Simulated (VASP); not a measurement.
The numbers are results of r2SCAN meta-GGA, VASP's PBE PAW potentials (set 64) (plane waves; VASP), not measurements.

VASP ran on this input.

INCAR:
```
LORBIT=11   ! lm-projected
ISIF=2
SYSTEM=TlCl
ISMEAR=-5   ! tetrahedra, Bloechl
LREAL=F   ! projection in real space or not
LASPH=T
NELM=100
ALGO=Normal
ENCUT=400   ! plane-wave cut-off (eV)
NEDOS=601   ! DOS grid
LMAXMIX=4
LWAVE=F
LCHARG=F
LMIXTAU=T
EDIFF=1E-7   ! SCF stop (eV)
PREC=Accurate
METAGGA=R2SCAN
```

POSCAR:
```
TlCl
1
    3.8339273425    -0.0000000000     0.0000000000
    0.0000000000     3.8339273425    -0.0000000000
    0.0000000000     0.0000000000     3.8339273425
Tl Cl
1 1
Direct
  0.0000000000   0.0000000000   0.0000000000
  0.5000000000   0.5000000000   0.5000000000
```

File KPOINTS:
```
kpoints
0
Gamma
 8 8 8
```

KPOINTS_OPT:
```
k-points along high-symmetry lines
10
Line-mode
Reciprocal
  0.000000   0.000000   0.000000 ! GAMMA
  0.000000   0.500000   0.000000 ! X

  0.000000   0.500000   0.000000 ! X
  0.500000   0.500000   0.000000 ! M

  0.500000   0.500000   0.000000 ! M
  0.000000   0.000000   0.000000 ! GAMMA

  0.000000   0.000000   0.000000 ! GAMMA
  0.500000   0.500000   0.500000 ! R

  0.500000   0.500000   0.500000 ! R
  0.000000   0.500000   0.000000 ! X

  0.500000   0.500000   0.500000 ! R
  0.500000   0.500000   0.000000 ! M
```

POTCAR, in this order: Tl_d Cl (PBE.64 set). Program: vasp_std.

What VASP printed:

### OSZICAR
```
       N       E                     dE             d eps       ncg     rms          rms(c)
DAV:   1     0.252401059359E+02    0.25240E+02   -0.90705E+03  1044   0.103E+03
DAV:   2    -0.640869451393E+02   -0.89327E+02   -0.87802E+02  1244   0.233E+02
DAV:   3    -0.672073810610E+02   -0.31204E+01   -0.31140E+01  1112   0.408E+01
DAV:   4    -0.672270718976E+02   -0.19691E-01   -0.19690E-01  1172   0.389E+00
DAV:   5    -0.672273435918E+02   -0.27169E-03   -0.27169E-03  1166   0.440E-01    0.318E+00
DAV:   6    -0.613533331085E+02    0.58740E+01   -0.23738E+00   980   0.151E+01    0.376E+00
DAV:   7    -0.614218885414E+02   -0.68555E-01   -0.29775E-01   980   0.546E+00    0.169E+00
DAV:   8    -0.614528528729E+02   -0.30964E-01   -0.47318E-01   998   0.600E+00    0.866E-01
DAV:   9    -0.614815770234E+02   -0.28724E-01   -0.12781E-01   980   0.335E+00    0.718E-01
DAV:  10    -0.615497122550E+02   -0.68135E-01   -0.59307E-02  1028   0.191E+00    0.153E-01
DAV:  11    -0.615366563750E+02    0.13056E-01   -0.23296E-02  1010   0.176E+00    0.337E-01
DAV:  12    -0.615360697196E+02    0.58666E-03   -0.78003E-04  1160   0.150E-01    0.368E-01
DAV:  13    -0.615369596799E+02   -0.88996E-03   -0.47993E-05  1016   0.554E-02    0.351E-01
DAV:  14    -0.615463303396E+02   -0.93707E-02   -0.46582E-03  1004   0.666E-01    0.291E-01
DAV:  15    -0.615470697213E+02   -0.73938E-03   -0.52113E-04  1022   0.212E-01    0.252E-01
DAV:  16    -0.615470466650E+02    0.23056E-04   -0.38208E-05  1082   0.600E-02    0.229E-01
DAV:  17    -0.615470196414E+02    0.27024E-04   -0.66820E-05   992   0.730E-02    0.164E-01
DAV:  18    -0.615470191484E+02    0.49304E-06   -0.13789E-05  1004   0.315E-02    0.128E-01
DAV:  19    -0.615470168896E+02    0.22588E-05   -0.35318E-06  1058   0.159E-02    0.109E-01
DAV:  20    -0.615470124806E+02    0.44090E-05   -0.11905E-05  1004   0.333E-02    0.590E-02
DAV:  21    -0.615470118012E+02    0.67946E-06   -0.55705E-06  1084   0.200E-02    0.347E-02
DAV:  22    -0.615470110557E+02    0.74543E-06   -0.25010E-06  1022   0.132E-02    0.164E-02
DAV:  23    -0.615470111002E+02   -0.44410E-07   -0.53939E-07  1046   0.697E-03
   1 F= -.61547011E+02 E0= -.61547011E+02  d E =0.000000E+00
       N       E                     dE             ncg
       N       E                     dE             ncg
```

File OUTCAR:
```
------------------------ aborting loop because EDIFF is reached ----------------------------------------
  FORCE on cell =-STRESS in cart. coord.  units (eV):
  Direction    XX          YY          ZZ          XY          YZ          ZX
  --------------------------------------------------------------------------------------
  Total        0.0013033      0.0013033      0.0013033     -0.0000000     -0.0000000      0.0000000
  in kB        0.0370540      0.0370540      0.0370540     -0.0000000     -0.0000000      0.0000000
  external PRESSURE =       0.0370540 kB  Pullay stress =       0.0000000 kB
  volume of cell :       56.35
      direct lattice vectors                 reciprocal lattice vectors
     3.833927343  0.000000000  0.000000000     0.260829147  0.000000000  0.000000000
     0.000000000  3.833927343  0.000000000     0.000000000  0.260829147  0.000000000
     0.000000000  0.000000000  3.833927343     0.000000000  0.000000000  0.260829147
 POSITION                                       TOTAL-FORCE (eV/Angst)
 -----------------------------------------------------------------------------------
      0.00000      0.00000      0.00000         0.000000      0.000000      0.000000
      1.91696      1.91696      1.91696         0.000000      0.000000      0.000000
 -----------------------------------------------------------------------------------
    total drift:                               -0.000000      0.000000      0.000000
  FREE ENERGIE OF THE ION-ELECTRON SYSTEM (eV)
  ---------------------------------------------------
  free  energy   TOTEN  =       -61.5470111002 eV

  energy  without entropy=      -61.5470111002  energy(sigma->0) =      -61.54701110

 total charge

# of ion       s       p       d       tot
------------------------------------------
    1        1.322   0.109   9.659  11.091
    2        1.609   3.532   0.000   5.141
--------------------------------------------------
tot          2.931   3.641   9.659  16.231
```
(Selected blocks of OUTCAR.)

**OUTCAR**
```
 val. band max:        2.4238960463   @ k =   0.5000   0.0000   0.0000

 cond. band min:       4.9296682470   @ k =   0.5000   0.0000   0.0000


 Fermi energy:         2.4596326691

 k-point     1 :       0.0000    0.0000    0.0000
  band No.  band energies     occupation
      1     -11.9920      2.00000
      2      -7.8551      2.00000
      3      -7.8551      2.00000
      4      -7.6042      2.00000
      5      -7.6042      2.00000
      6      -7.6042      2.00000
      7      -2.0827      2.00000
      8       0.8158      2.00000
      9       0.8158      2.00000
     10       0.8158      2.00000
     11      10.7703      0.00000
     12      10.7703      0.00000
     13      10.7703      0.00000
     14      10.7921      0.00000

 k-point     2 :       0.1250    0.0000    0.0000
  band No.  band energies     occupation
      1     -11.9574      2.00000
      2      -7.8531      2.00000
      3      -7.8289      2.00000
      4      -7.6161      2.00000
      5      -7.6161      2.00000
      6      -7.6031      2.00000
      7      -2.2482      2.00000
      8       0.8746      2.00000
      9       0.8746      2.00000
     10       0.9692      2.00000
     11       9.1592      0.00000
     12      10.5780      0.00000
     13      10.5780      0.00000
     14      10.8903      0.00000

 k-point     3 :       0.2500    0.0000    0.0000
  band No.  band energies     occupation
      1     -11.8714      2.00000
      2      -7.8481      2.00000
      3      -7.7673      2.00000
      4      -7.6448      2.00000
      5      -7.6448      2.00000
      6      -7.6004      2.00000
      7      -2.6163      2.00000
      8       1.0214      2.00000
      9       1.0214      2.00000
     10       1.3962      2.00000
     11       7.3000      0.00000
     12      10.1155      0.00000
     13      10.1155      0.00000
     14      11.1694      0.00000

 k-point     4 :       0.3750    0.0000    0.0000
  band No.  band energies     occupation
...
```

Unless said otherwise, spin-orbit coupling is left out, though it shifts the bands of the heavy elements here.

The compound is TlCl in the CsCl type structure. It was relaxed first.
